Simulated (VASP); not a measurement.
Computed with r2SCAN meta-GGA, VASP's PBE PAW potentials (set 64) (plane waves; VASP).

Input for VASP

INCAR:
```
SYSTEM = Li2Se
PREC = Accurate
ENCUT = 520
EDIFF = 1E-7
NELM = 100
ALGO = Normal
LREAL = .FALSE.
LASPH = .TRUE.
ISMEAR = -5
METAGGA = R2SCAN
LMIXTAU = .TRUE.
LMAXMIX = 4
LWAVE = .FALSE.
LCHARG = .FALSE.
LORBIT = 11
NEDOS = 601
ISIF = 2
```

### POSCAR
```
Li2Se
1
   -0.0000000000     2.9891582088     2.9891582088
    2.9891582088    -0.0000000000     2.9891582088
    2.9891582088     2.9891582088     0.0000000000
Li Se
2 1
Direct
  0.2500000000   0.2500000000   0.2500000000
  0.7500000000   0.7500000000   0.7500000000
  0.0000000000   0.0000000000   0.0000000000
```

KPOINTS_OPT:
```
k-points along high-symmetry lines
10
Line-mode
Reciprocal
  0.000000   0.000000   0.000000 ! GAMMA
  0.500000   0.000000   0.500000 ! X

  0.500000   0.000000   0.500000 ! X
  0.625000   0.250000   0.625000 ! U

  0.375000   0.375000   0.750000 ! K
  0.000000   0.000000   0.000000 ! GAMMA

  0.000000   0.000000   0.000000 ! GAMMA
  0.500000   0.500000   0.500000 ! L

  0.500000   0.500000   0.500000 ! L
  0.500000   0.250000   0.750000 ! W

  0.500000   0.250000   0.750000 ! W
  0.500000   0.000000   0.500000 ! X
```

### KPOINTS
```
Automatic
0
G
9 9 9
```

POTCAR, in this order: Li_sv Se (PBE.64 set). Program: vasp_std.

Output of the run:

File OSZICAR:
```
       N       E                     dE             d eps       ncg     rms          rms(c)
DAV:   1     0.264305230265E+02    0.26431E+02   -0.59055E+03   700   0.122E+03
DAV:   2    -0.191751103537E+02   -0.45606E+02   -0.43849E+02   878   0.193E+02
DAV:   3    -0.248577442134E+02   -0.56826E+01   -0.56646E+01  1210   0.578E+01
DAV:   4    -0.251571406176E+02   -0.29940E+00   -0.29917E+00  1024   0.129E+01
DAV:   5    -0.251614269122E+02   -0.42863E-02   -0.42860E-02  1054   0.168E+00    0.306E+00
DAV:   6    -0.235070108120E+02    0.16544E+01   -0.73300E-01  1064   0.602E+00    0.228E+00
DAV:   7    -0.231668843754E+02    0.34013E+00   -0.23698E-01   740   0.519E+00    0.625E-01
DAV:   8    -0.240590938212E+02   -0.89221E+00   -0.49381E-01   750   0.520E+00    0.523E-01
DAV:   9    -0.238245884265E+02    0.23451E+00   -0.19477E-02   798   0.162E+00    0.445E-01
DAV:  10    -0.233340205029E+02    0.49057E+00   -0.11431E-01   700   0.329E+00    0.223E-01
DAV:  11    -0.233612071208E+02   -0.27187E-01   -0.63653E-02   706   0.369E+00    0.264E-01
DAV:  12    -0.233767769003E+02   -0.15570E-01   -0.38878E-03  1046   0.868E-01    0.283E-01
DAV:  13    -0.233795477606E+02   -0.27709E-02   -0.34905E-04   914   0.237E-01    0.228E-01
DAV:  14    -0.234346769162E+02   -0.55129E-01   -0.23071E-02   706   0.219E+00    0.717E-02
DAV:  15    -0.234343233964E+02    0.35352E-03   -0.42306E-04   814   0.276E-01    0.780E-02
DAV:  16    -0.234343027001E+02    0.20696E-04   -0.23330E-05  1060   0.444E-02    0.780E-02
DAV:  17    -0.234344664611E+02   -0.16376E-03   -0.15723E-05   724   0.593E-02    0.738E-02
DAV:  18    -0.234344557856E+02    0.10675E-04   -0.81727E-04   708   0.291E-01    0.943E-02
DAV:  19    -0.234350135497E+02   -0.55776E-03   -0.46251E-04   714   0.267E-01    0.113E-01
DAV:  20    -0.234350589495E+02   -0.45400E-04   -0.59438E-05   776   0.899E-02    0.794E-02
DAV:  21    -0.234350693382E+02   -0.10389E-04   -0.11985E-04   708   0.149E-01    0.169E-02
DAV:  22    -0.234352116910E+02   -0.14235E-03   -0.89740E-05   708   0.140E-01    0.776E-03
DAV:  23    -0.234352061169E+02    0.55741E-05   -0.93335E-06   726   0.380E-02    0.365E-03
DAV:  24    -0.234352065560E+02   -0.43909E-06   -0.28745E-06   714   0.277E-02    0.805E-03
DAV:  25    -0.234352110737E+02   -0.45177E-05   -0.22996E-06   720   0.206E-02    0.475E-03
DAV:  26    -0.234352165348E+02   -0.54611E-05   -0.11529E-06   718   0.159E-02    0.674E-04
DAV:  27    -0.234352149155E+02    0.16193E-05   -0.33391E-07   816   0.772E-03    0.911E-04
DAV:  28    -0.234352145802E+02    0.33536E-06   -0.44577E-08   412   0.336E-03    0.381E-04
DAV:  29    -0.234352143580E+02    0.22218E-06   -0.32995E-08   504   0.277E-03    0.797E-05
DAV:  30    -0.234352143706E+02   -0.12604E-07   -0.46723E-09   368   0.110E-03
   1 F= -.23435214E+02 E0= -.23435214E+02  d E =0.000000E+00
       N       E                     dE             ncg
       N       E                     dE             ncg
```

File OUTCAR:
```
------------------------ aborting loop because EDIFF is reached ----------------------------------------
  FORCE on cell =-STRESS in cart. coord.  units (eV):
  Direction    XX          YY          ZZ          XY          YZ          ZX
  --------------------------------------------------------------------------------------
  Total       -0.0225294     -0.0225294     -0.0225294      0.0000000      0.0000000      0.0000000
  in kB       -0.6757450     -0.6757450     -0.6757450      0.0000000      0.0000000      0.0000000
  external PRESSURE =      -0.6757450 kB  Pullay stress =       0.0000000 kB
  volume of cell :       53.42
      direct lattice vectors                 reciprocal lattice vectors
     0.000000000  2.989158209  2.989158209    -0.167271173  0.167271173  0.167271173
     2.989158209  0.000000000  2.989158209     0.167271173 -0.167271173  0.167271173
     2.989158209  2.989158209  0.000000000     0.167271173  0.167271173 -0.167271173
 POSITION                                       TOTAL-FORCE (eV/Angst)
 -----------------------------------------------------------------------------------
      1.49458      1.49458      1.49458         0.000000      0.000000     -0.000000
      4.48374      4.48374      4.48374        -0.000000     -0.000000     -0.000000
      0.00000      0.00000      0.00000         0.000000     -0.000000      0.000000
 -----------------------------------------------------------------------------------
    total drift:                                0.000000     -0.000000      0.000000
  FREE ENERGIE OF THE ION-ELECTRON SYSTEM (eV)
  ---------------------------------------------------
  free  energy   TOTEN  =       -23.4352143706 eV

  energy  without entropy=      -23.4352143706  energy(sigma->0) =      -23.43521437

 total charge

# of ion       s       p       d       tot
------------------------------------------
    1        2.015   0.017   0.000   2.032
    2        2.015   0.017   0.000   2.032
    3        1.414   2.566   0.004   3.983
--------------------------------------------------
tot          5.443   2.600   0.004   8.047
```
(Selected blocks of OUTCAR.)

OUTCAR:
```
 val. band max:        0.7799286680   @ k =   0.0000   0.0000   0.0000

 cond. band min:       4.3212690590   @ k =   0.4444   0.4444   0.0000


 Fermi energy:         0.8660026692

 k-point     1 :       0.0000    0.0000    0.0000
  band No.  band energies     occupation
      1     -45.3688      2.00000
      2     -45.3444      2.00000
      3     -11.0235      2.00000
      4       0.7799      2.00000
      5       0.7799      2.00000
      6       0.7799      2.00000
      7       4.9810      0.00000
      8       7.0983      0.00000
      9       7.0983      0.00000
     10       7.0988      0.00000

 k-point     2 :       0.1111    0.0000    0.0000
  band No.  band energies     occupation
      1     -45.3680      2.00000
      2     -45.3450      2.00000
      3     -10.9826      2.00000
      4       0.2653      2.00000
      5       0.7060      2.00000
      6       0.7061      2.00000
      7       5.3713      0.00000
      8       7.2934      0.00000
      9       7.2938      0.00000
     10       7.4079      0.00000

 k-point     3 :       0.2222    0.0000    0.0000
  band No.  band energies     occupation
      1     -45.3657      2.00000
      2     -45.3470      2.00000
      3     -10.8744      2.00000
      4      -0.7235      2.00000
      5       0.5352      2.00000
      6       0.5353      2.00000
      7       5.9869      0.00000
      8       7.6143      0.00000
      9       7.6147      0.00000
     10       8.2127      0.00000

 k-point     4 :       0.3333    0.0000    0.0000
  band No.  band energies     occupation
      1     -45.3623      2.00000
      2     -45.3502      2.00000
      3     -10.7426      2.00000
      4      -1.5951      2.00000
      5       0.3635      2.00000
      6       0.3635      2.00000
      7       6.4651      0.00000
      8       7.5795      0.00000
      9       7.5799      0.00000
     10       8.9984      0.00000

 k-point     5 :       0.4444    0.0000    0.0000
...
```

The compound is Li2Se in the antifluorite structure. It was relaxed first.
